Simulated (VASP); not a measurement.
Data:

```yaml
crystal:
  lattice:
    - [0.00000, 2.02774, 2.02774]
    - [2.02774, 0.00000, 2.02774]
    - [2.02774, 2.02774, 0.00000]
  atoms:
    - { symbol: V, position: [0.00000, 0.00000, 0.00000] }
    - { symbol: N, position: [0.50000, 0.50000, 0.50000] }
```

Computed with revPBE GGA, VASP's PBE PAW potentials (set 64) (plane waves; VASP). Settings: 520 eV cut-off, 15×15×15 Γ-centred mesh, first-order Methfessel-Paxton smearing of 0.10 eV, potentials V_sv N.

Question: Give the stress tensor in GPa (positive for a compressed cell).

Answer: 
```
20.97   0.00   0.00
 0.00  20.97   0.00
 0.00   0.00  20.97
```
The pressure is its mean diagonal, 20.97 GPa.

The compound is VN in the rock salt structure, which distorts at low temperature. This cell is one point of a volume scan, at 0.94 of the reference volume. The run is not spin-polarised, so no magnetic state was tried. VASP warned that the highest band is occupied, so more bands are needed.
